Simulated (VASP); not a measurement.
These are PBE GGA, VASP's PBE PAW potentials (set 64) (plane waves; VASP) values and carry that method's errors.

A VASP calculation is set up with these files.

### POSCAR
```
SnS2
1
    1.6951986398    -2.9363519286     0.0000000000
    1.6951986398     2.9363519286    -0.0000000000
    0.0000000000    -0.0000000000     4.6902369295
Sn S
1 2
Direct
  0.0000000000   0.0000000000   0.0000000000
  0.3333330000   0.6666670000   0.3095593108
  0.6666670000   0.3333330000   0.6904406892
```

KPOINTS:
```
K-points
0
Gamma
  10 10 7
0 0 0
```

### INCAR
```
SYSTEM = SnS2
PREC = Accurate; ENCUT = 500; LREAL = F
LASPH = T
EDIFF = 1E-6; NELM = 100; ALGO = Normal
LMAXMIX = 4
ISMEAR = 1; SIGMA = 0.1
GGA = PE
IBRION = 2; NSW = 40; ISIF = 3
EDIFFG = -0.02; PSTRESS = 450
LWAVE = F; LCHARG = F
```

POTCAR, in this order: Sn_d S (PBE.64 set). Program: vasp_std.

The resulting files:

OUTCAR:
```
 ion  position               nearest neighbor table
   1  0.000  0.000  0.000-   3 2.44   2 2.44   3 2.44   2 2.44   2 2.44   3 2.44
   2  0.333  0.667  0.310-   1 2.44   1 2.44   1 2.44   3 2.65   3 2.65   3 2.65
   3  0.667  0.333  0.690-   1 2.44   1 2.44   1 2.44   2 2.65   2 2.65   2 2.65
  LATTYP: Found a base centered orthorhombic cell.
 ALAT       =     3.3903972796
 B/A-ratio  =     1.7321580254
 C/A-ratio  =     1.3833885951
 Subroutine PRICEL returns:
 Original cell was already a primitive cell.
 Subroutine GETGRP returns: Found  4 space group operations
The static configuration has the point symmetry C_2h.
The dynamic configuration has the point symmetry C_2h.
 Subroutine INISYM returns: Found  4 space group operations
 Subroutine IBZKPT returns following result:
 Found    196 irreducible k-points:

 Following reciprocal coordinates:
            Coordinates               Weight
  0.000000  0.000000  0.000000      1.000000
  0.100000  0.000000  0.000000      4.000000
  0.200000  0.000000  0.000000      4.000000
  0.300000  0.000000  0.000000      4.000000
  0.400000  0.000000  0.000000      4.000000
  0.500000  0.000000  0.000000      2.000000
  0.100000  0.100000  0.000000      2.000000
  0.200000  0.100000  0.000000      4.000000
  0.300000  0.100000  0.000000      4.000000
  0.400000  0.100000  0.000000      4.000000
  0.500000  0.100000  0.000000      4.000000
 -0.400000  0.100000  0.000000      4.000000
 -0.300000  0.100000  0.000000      4.000000
 -0.200000  0.100000  0.000000      4.000000
 -0.100000  0.100000  0.000000      2.000000
  0.200000  0.200000  0.000000      2.000000
  0.300000  0.200000  0.000000      4.000000
  0.400000  0.200000  0.000000      4.000000
  0.500000  0.200000  0.000000      4.000000
 -0.400000  0.200000  0.000000      4.000000
 -0.300000  0.200000  0.000000      4.000000
 -0.200000  0.200000  0.000000      2.000000
  0.300000  0.300000  0.000000      2.000000
  0.400000  0.300000  0.000000      4.000000
  0.500000  0.300000  0.000000      4.000000
 -0.400000  0.300000  0.000000      4.000000
 -0.300000  0.300000  0.000000      2.000000
  0.400000  0.400000  0.000000      2.000000
  0.500000  0.400000  0.000000      4.000000
 -0.400000  0.400000  0.000000      2.000000
  0.500000  0.500000  0.000000      1.000000
  0.000000  0.000000  0.142857      2.000000
  0.100000  0.000000  0.142857      4.000000
 -0.100000 -0.000000  0.142857      4.000000
  0.200000  0.000000  0.142857      4.000000
 -0.200000 -0.000000  0.142857      4.000000
  0.300000  0.000000  0.142857      4.000000
 -0.300000  0.000000  0.142857      4.000000
  0.400000  0.000000  0.142857      4.000000
 -0.400000 -0.000000  0.142857      4.000000
   k-points           NKPTS =    196   k-points in BZ     NKDIM =    196   number of bands    NBANDS=     17
   number of dos      NEDOS =    301   number of ions     NIONS =      3
   total plane-waves  NPLWV =  28224
   dimension x,y,z NGX =    28 NGY =   28 NGZ =   36
   dimension x,y,z NGXF=    56 NGYF=   56 NGZF=   72
   ions per type =               1   2
   PREC   = accura    normal or accurate (medium, high low for compatibility)
   ISTART =      0    job   : 0-new  1-cont  2-samecut
   ICHARG =      2    charge: 1-file 2-atom 10-const
   ISPIN  =      1    spin polarized calculation?
   LNONCOLLINEAR =      F non collinear calculations
   LSORBIT =      F    spin-orbit coupling
   INIWAV =      1    electr: 0-lowe 1-rand  2-diag
   ENCUT  =  500.0 eV  36.75 Ry    6.06 a.u.   6.18  6.18  8.55*2*pi/ulx,y,z
   NELM   =    100;   NELMIN=  2; NELMDL= -5     # of ELM steps
   EDIFF  = 0.1E-05   stopping-criterion for ELM
...
```

**OSZICAR**
```
       N       E                     dE             d eps       ncg     rms          rms(c)
DAV:   1     0.201919711219E+03    0.20192E+03   -0.12909E+04  6811   0.202E+03
DAV:   2     0.837873953969E+01   -0.19354E+03   -0.18943E+03  7373   0.435E+02
DAV:   3    -0.108583358303E+02   -0.19237E+02   -0.18466E+02  8323   0.119E+02
DAV:   4    -0.114430004844E+02   -0.58466E+00   -0.58328E+00  8662   0.207E+01
DAV:   5    -0.114551545446E+02   -0.12154E-01   -0.12151E-01  9895   0.309E+00    0.162E+01
DAV:   6    -0.110409090515E+02    0.41425E+00   -0.84377E-01 10107   0.115E+01    0.104E+01
DAV:   7    -0.109988936665E+02    0.42015E-01   -0.45611E-01  9309   0.518E+00    0.163E+00
DAV:   8    -0.109901844591E+02    0.87092E-02   -0.60267E-02  8579   0.288E+00    0.779E-01
DAV:   9    -0.109901921862E+02   -0.77270E-05   -0.37472E-03  7891   0.423E-01    0.228E-01
DAV:  10    -0.109901733420E+02    0.18844E-04   -0.38796E-04  9269   0.260E-01    0.115E-01
DAV:  11    -0.109901895856E+02   -0.16244E-04   -0.39167E-05  7784   0.504E-02    0.504E-02
DAV:  12    -0.109901975157E+02   -0.79301E-05   -0.83402E-06  7843   0.243E-02    0.216E-02
DAV:  13    -0.109901972935E+02    0.22223E-06   -0.47195E-07  6434   0.104E-02
   1 F= 0.21244136E+01 E0= 0.21244837E+01  d E =0.212441E+01
```

**OUTCAR**
```
------------------------ aborting loop because EDIFF is reached ----------------------------------------
  FORCE on cell =-STRESS in cart. coord.  units (eV):
  Direction    XX          YY          ZZ          XY          YZ          ZX
  --------------------------------------------------------------------------------------
  Total       13.0686121     13.0658537     13.0794339      0.0000000      0.0012527      0.0000000
  in kB      448.4216483    448.3269994    448.7929764      0.0000000      0.0429845      0.0000000
  external PRESSURE =      -1.4861253 kB  Pullay stress =     450.0000000 kB
  volume of cell :       46.69
      direct lattice vectors                 reciprocal lattice vectors
     1.695198640 -2.936351929  0.000000000     0.294950685 -0.170279317  0.000000000
     1.695198640  2.936351929  0.000000000     0.294950685  0.170279317  0.000000000
     0.000000000  0.000000000  4.690236930     0.000000000  0.000000000  0.213208845
  FREE ENERGIE OF THE ION-ELECTRON SYSTEM (eV)
  ---------------------------------------------------
  free  energy   TOTEN  =       -10.9901972935 eV

  energy  without entropy=      -10.9899869552  energy(sigma->0) =      -10.99012718
  enthalpy is  TOTEN    =         2.1244135990 eV   P V=       13.1146108924

 reached required accuracy - stopping structural energy minimisation
```
(Selected blocks of OUTCAR.)

Without a dispersion term in the relaxation, distances and binding between the weakly bound layers, chains or molecules are unreliable, and so is what depends on them.

The compound is SnS2 in the 1T layered structure. It was relaxed first under an external pressure of 45 GPa.
